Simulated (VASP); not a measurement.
Data:

```
CELL_PARAMETERS angstrom
      2.46267     0.00000     0.00000
     -1.23134     2.13274     0.00000
      0.00000     0.00000     4.01475
ATOMIC_POSITIONS crystal
  Co 0.33333 0.66667 0.25000
  Co 0.66667 0.33333 0.75000
```

These are r2SCAN meta-GGA, VASP's PBE PAW potentials (set 64) (plane waves; VASP) values and carry that method's errors. Numerical set-up: 400 eV cut-off, 15×15×8 Γ-centred mesh, first-order Methfessel-Paxton smearing of 0.10 eV, potentials Co.

The run has a spin-polarised start.

Question: Estimate the cell moment, energy per atom (σ→0), band gap (on the k-mesh) with the smallest direct gap where there is one.

Answer: 
```
Property                                                    Result
------------------------  ----------------------------------------
band gap (on the k-mesh)  none (metal, semimetal or under 0.01 eV)
cell moment                                                3.37 μB
energy per atom (σ→0)                              -13.206 eV/atom
```

Question: Give the moment on each site (PAW-sphere projection).

Answer: 
```csv
site,moment (μB)
Co1,1.75
Co2,1.75
```

The absolute energy has meaning only against runs of the same code, potentials and settings.

The structure comes from a computed database's Co entry (P6_3/mmc); how it stands against other phases isn't given here. It was relaxed first. The start is the result of an earlier pass.
